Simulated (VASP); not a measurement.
Method: PBE GGA, VASP's PBE PAW potentials (set 64) (plane waves; VASP 6.6.1).

A VASP calculation is set up with these files.

KPOINTS:
```
Automatic mesh
0
Gamma
8 8 8
0 0 0
```

File POSCAR:
```
YbN
1
    2.8189210000     0.0000000000     0.0000000000
    0.0000000000     2.8189210000     0.0000000000
    0.0000000000     0.0000000000     2.8189210000
Yb N
1 1
Direct
  0.0000000000   0.0000000000   0.0000000000
  0.5000000000   0.5000000000   0.5000000000
```

INCAR:
```
ALGO = Normal
EDIFF = 1E-6
ENCUT = 675
GGA = PE
ISIF = 2
ISMEAR = 0
LASPH = .TRUE.
LCHARG = .FALSE.
LMAXMIX = 6
LREAL = .FALSE.
LWAVE = .FALSE.
NELM = 100
PREC = Accurate
SIGMA = 0.05
SYSTEM = YbN
```

POTCAR, in this order: Yb_2 N (PBE.64 set). Program: vasp_std.

What VASP printed:

**OUTCAR**
```
 ion  position               nearest neighbor table
   1  0.000  0.000  0.000-   2 2.44   2 2.44   2 2.44   2 2.44   2 2.44   2 2.44   2 2.44   2 2.44
  LATTYP: Found a simple cubic cell.
 ALAT       =     2.8189210000
 Subroutine PRICEL returns:
 Original cell was already a primitive cell.
 Subroutine GETGRP returns: Found 48 space group operations
The static configuration has the point symmetry O_h .
The dynamic configuration has the point symmetry O_h .
 Subroutine INISYM returns: Found 48 space group operations
 Subroutine IBZKPT returns following result:
 Found     35 irreducible k-points:

 Following reciprocal coordinates:
            Coordinates               Weight
  0.000000  0.000000  0.000000      1.000000
  0.125000  0.000000  0.000000      6.000000
  0.250000  0.000000  0.000000      6.000000
  0.375000  0.000000  0.000000      6.000000
  0.500000  0.000000  0.000000      3.000000
  0.125000  0.125000  0.000000     12.000000
  0.250000  0.125000  0.000000     24.000000
  0.375000  0.125000  0.000000     24.000000
  0.500000  0.125000  0.000000     12.000000
  0.250000  0.250000  0.000000     12.000000
  0.375000  0.250000  0.000000     24.000000
  0.500000  0.250000  0.000000     12.000000
  0.375000  0.375000  0.000000     12.000000
  0.500000  0.375000  0.000000     12.000000
  0.500000  0.500000  0.000000      3.000000
  0.125000  0.125000  0.125000      8.000000
  0.250000  0.125000  0.125000     24.000000
  0.375000  0.125000  0.125000     24.000000
  0.500000  0.125000  0.125000     12.000000
  0.250000  0.250000  0.125000     24.000000
  0.375000  0.250000  0.125000     48.000000
  0.500000  0.250000  0.125000     24.000000
  0.375000  0.375000  0.125000     24.000000
  0.500000  0.375000  0.125000     24.000000
  0.500000  0.500000  0.125000      6.000000
...
```

### OSZICAR
```
       N       E                     dE             d eps       ncg     rms          rms(c)
DAV:   1     0.464812592657E+02    0.46481E+02   -0.77464E+03   748   0.154E+03
DAV:   2    -0.932793558599E+01   -0.55809E+02   -0.53763E+02   858   0.256E+02
DAV:   3    -0.111974442564E+02   -0.18695E+01   -0.18127E+01   846   0.444E+01
DAV:   4    -0.112140218409E+02   -0.16578E-01   -0.16551E-01   848   0.398E+00
DAV:   5    -0.112141271218E+02   -0.10528E-03   -0.10527E-03   886   0.263E-01    0.224E+01
DAV:   6    -0.104413682029E+02    0.77276E+00   -0.31942E+00   764   0.154E+01    0.171E+01
DAV:   7    -0.104756841192E+02   -0.34316E-01   -0.10282E-01   756   0.331E+00    0.848E+00
DAV:   8    -0.104846014879E+02   -0.89174E-02   -0.17296E-02   774   0.142E+00    0.306E-01
DAV:   9    -0.104843617353E+02    0.23975E-03   -0.27427E-03   818   0.403E-01    0.105E-01
DAV:  10    -0.104843317175E+02    0.30018E-04   -0.31723E-04   760   0.168E-01    0.868E-03
DAV:  11    -0.104843323220E+02   -0.60441E-06   -0.77881E-06   794   0.342E-02
   1 F= -.10484332E+02 E0= -.10482099E+02  d E =-.446722E-02
```

### OUTCAR
```
------------------------ aborting loop because EDIFF is reached ----------------------------------------
  FORCE on cell =-STRESS in cart. coord.  units (eV):
  Direction    XX          YY          ZZ          XY          YZ          ZX
  --------------------------------------------------------------------------------------
  Total        2.2280097      2.2280097      2.2280097     -0.0000000      0.0000000      0.0000000
  in kB      159.3598604    159.3598604    159.3598604     -0.0000000      0.0000000      0.0000000
  external PRESSURE =     159.3598604 kB  Pullay stress =       0.0000000 kB
  volume of cell :       22.40
      direct lattice vectors                 reciprocal lattice vectors
     2.818921000  0.000000000  0.000000000     0.354745663  0.000000000  0.000000000
     0.000000000  2.818921000  0.000000000     0.000000000  0.354745663  0.000000000
     0.000000000  0.000000000  2.818921000     0.000000000  0.000000000  0.354745663
 POSITION                                       TOTAL-FORCE (eV/Angst)
 -----------------------------------------------------------------------------------
      0.00000      0.00000      0.00000         0.000000      0.000000      0.000000
      1.40946      1.40946      1.40946         0.000000      0.000000      0.000000
 -----------------------------------------------------------------------------------
    total drift:                                0.000000      0.000000     -0.000000
  FREE ENERGIE OF THE ION-ELECTRON SYSTEM (eV)
  ---------------------------------------------------
  free  energy   TOTEN  =       -10.4843323220 eV

  energy  without entropy=      -10.4798651019  energy(sigma->0) =      -10.48209871
```
(Selected blocks of OUTCAR.)

The 4f electrons are frozen in the core of the lanthanide potential, so 4f levels, which can set the real gap, and their magnetism are missing. Yb_2 also holds Yb divalent, while Yb in YbN is trivalent: the odd electron count below comes from this choice of potential, and the energy and pressure are those of the wrong valence.

The structure was generated: YbN was put into the CsCl type (Pm-3m), which need not be its known phase. The cell was not relaxed at this level. The run is one of a series of settings (ENCUT = 675 against the base run), some of them coarse on purpose. The electron count is odd and the run is not spin-polarised, which forces a metal.
